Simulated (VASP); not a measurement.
Computed with r2SCAN meta-GGA, VASP's PBE PAW potentials (set 64) (plane waves; VASP).

VASP input:

POSCAR:
```
TlI
1
    4.2382100000     0.0000000000     0.0000000000
    0.0000000000     4.2382100000     0.0000000000
    0.0000000000     0.0000000000     4.2382100000
Tl I
1 1
Direct
  0.0000000000   0.0000000000   0.0000000000
  0.5000000000   0.5000000000   0.5000000000
```

INCAR:
```
! general
SYSTEM  = TlI
PREC    = Accurate
ENCUT   = 400
LREAL   = .False.   ! projection in real space or not
LASPH   = .True.   ! aspherical one-centre terms

! electronic loop
EDIFF   = 1E-6   ! SCF stop (eV)
NELM    = 100   ! most electronic steps
ALGO    = Normal   ! blocked Davidson
LMAXMIX = 4   ! l cut-off of mixed one-centre charges
LMIXTAU = .True.

! smearing
ISMEAR  = 0   ! Gaussian
SIGMA   = 0.05

! functional
METAGGA = R2SCAN

! ions
IBRION  = 2   ! conjugate gradients
NSW     = 60
ISIF    = 3   ! ions, shape and volume
EDIFFG  = -0.01   ! ionic stop

! output
LWAVE   = .False.
LCHARG  = .False.
```

### KPOINTS
```
Regular mesh
0
G
 6 6 6
0 0 0
```

POTCAR, in this order: Tl_d I (PBE.64 set). Program: vasp_std.

What VASP printed:

**OSZICAR**
```
       N       E                     dE             d eps       ncg     rms          rms(c)
DAV:   1     0.265804170913E+01    0.26580E+01   -0.82671E+03   576   0.991E+02
DAV:   2    -0.812495449465E+02   -0.83908E+02   -0.82162E+02   704   0.215E+02
DAV:   3    -0.840670040449E+02   -0.28175E+01   -0.28137E+01   626   0.359E+01
DAV:   4    -0.840970777594E+02   -0.30074E-01   -0.30073E-01   792   0.425E+00
DAV:   5    -0.840972038781E+02   -0.12612E-03   -0.12612E-03   656   0.227E-01    0.240E+00
DAV:   6    -0.798055303608E+02    0.42917E+01   -0.16270E+00   560   0.125E+01    0.307E+00
DAV:   7    -0.792035409987E+02    0.60199E+00   -0.22729E-01   572   0.431E+00    0.204E+00
DAV:   8    -0.791652395068E+02    0.38301E-01   -0.26943E-01   584   0.403E+00    0.423E-01
DAV:   9    -0.791867270036E+02   -0.21487E-01   -0.18136E-01   572   0.335E+00    0.450E-01
DAV:  10    -0.790476616836E+02    0.13907E+00   -0.55021E-02   578   0.201E+00    0.660E-01
DAV:  11    -0.791888846678E+02   -0.14122E+00   -0.81935E-02   560   0.231E+00    0.189E-01
DAV:  12    -0.792021663396E+02   -0.13282E-01   -0.64391E-03   584   0.754E-01    0.111E-01
DAV:  13    -0.792004905959E+02    0.16757E-02   -0.90659E-04   572   0.247E-01    0.172E-01
DAV:  14    -0.792016913115E+02   -0.12007E-02   -0.81652E-04   560   0.268E-01    0.452E-02
DAV:  15    -0.792023320353E+02   -0.64072E-03   -0.24967E-04   572   0.149E-01    0.311E-02
DAV:  16    -0.792023441025E+02   -0.12067E-04   -0.75376E-06   662   0.246E-02    0.233E-02
DAV:  17    -0.792023481899E+02   -0.40874E-05   -0.27090E-06   572   0.203E-02    0.250E-02
DAV:  18    -0.792023448789E+02    0.33111E-05   -0.24116E-06   400   0.148E-02    0.207E-03
DAV:  19    -0.792023512758E+02   -0.63969E-05   -0.11989E-06   400   0.115E-02    0.378E-03
DAV:  20    -0.792023525121E+02   -0.12363E-05   -0.19623E-07   280   0.475E-03    0.166E-03
DAV:  21    -0.792023541210E+02   -0.16089E-05   -0.73414E-07   418   0.868E-03    0.464E-04
DAV:  22    -0.792023541605E+02   -0.39513E-07   -0.15429E-07   280   0.414E-03
   1 F= -.79202354E+02 E0= -.79202354E+02  d E =-.792024E+02
       N       E                     dE             d eps       ncg     rms          rms(c)
DAV:   1    -0.792033532724E+02   -0.99915E-03   -0.20251E-02   560   0.118E+00    0.190E-01
DAV:   2    -0.792025172532E+02    0.83602E-03   -0.17076E-03   560   0.338E-01    0.620E-02
DAV:   3    -0.792023759969E+02    0.14126E-03   -0.50383E-04   560   0.211E-01    0.485E-02
DAV:   4    -0.792023195250E+02    0.56472E-04   -0.12835E-04   560   0.119E-01    0.142E-02
DAV:   5    -0.792023690194E+02   -0.49494E-04   -0.86357E-05   560   0.103E-01    0.569E-03
DAV:   6    -0.792024006486E+02   -0.31629E-04   -0.87958E-06   560   0.302E-02    0.386E-03
DAV:   7    -0.792024023028E+02   -0.16542E-05   -0.28060E-06   560   0.170E-02    0.730E-04
DAV:   8    -0.792024027504E+02   -0.44759E-06   -0.19008E-07   280   0.413E-03
   2 F= -.79202403E+02 E0= -.79202403E+02  d E =-.485899E-04
```

OUTCAR:
```
------------------------ aborting loop because EDIFF is reached ----------------------------------------
  FORCE on cell =-STRESS in cart. coord.  units (eV):
  Direction    XX          YY          ZZ          XY          YZ          ZX
  --------------------------------------------------------------------------------------
  Total        0.0092132      0.0092132      0.0092132      0.0000000      0.0000000      0.0000000
  in kB        0.1934247      0.1934247      0.1934247      0.0000000      0.0000000      0.0000000
  external PRESSURE =       0.1934247 kB  Pullay stress =       0.0000000 kB
  volume of cell :       76.31
      direct lattice vectors                 reciprocal lattice vectors
     4.241662612  0.000000000 -0.000000000     0.235756610  0.000000000  0.000000000
    -0.000000000  4.241662612  0.000000000    -0.000000000  0.235756610  0.000000000
    -0.000000000 -0.000000000  4.241662612     0.000000000 -0.000000000  0.235756610
 POSITION                                       TOTAL-FORCE (eV/Angst)
 -----------------------------------------------------------------------------------
      0.00000      0.00000      0.00000         0.000000      0.000000      0.000000
      2.12083      2.12083      2.12083        -0.000000     -0.000000      0.000000
 -----------------------------------------------------------------------------------
    total drift:                               -0.000000      0.000000      0.000000
  FREE ENERGIE OF THE ION-ELECTRON SYSTEM (eV)
  ---------------------------------------------------
  free  energy   TOTEN  =       -79.2024027504 eV

  energy  without entropy=      -79.2024027504  energy(sigma->0) =      -79.20240275

 reached required accuracy - stopping structural energy minimisation
```
(Selected blocks of OUTCAR.)

File CONTCAR:
```
TlI
   1.00000000000000
     4.2416626119703880    0.0000000000000000   -0.0000000000000000
    -0.0000000000000000    4.2416626119703880    0.0000000000000000
    -0.0000000000000000   -0.0000000000000000    4.2416626119703880
  Tl              I
     1     1
Direct
     0.0000000000000000    0.0000000000000000    0.0000000000000000
     0.5000000000000000    0.5000000000000000    0.5000000000000000
```

The structure comes from a computed database's TlI entry (Pm-3m); how it stands against other phases isn't given here. This run relaxes it. Symmetry was kept, so distortions that lower it aren't found.
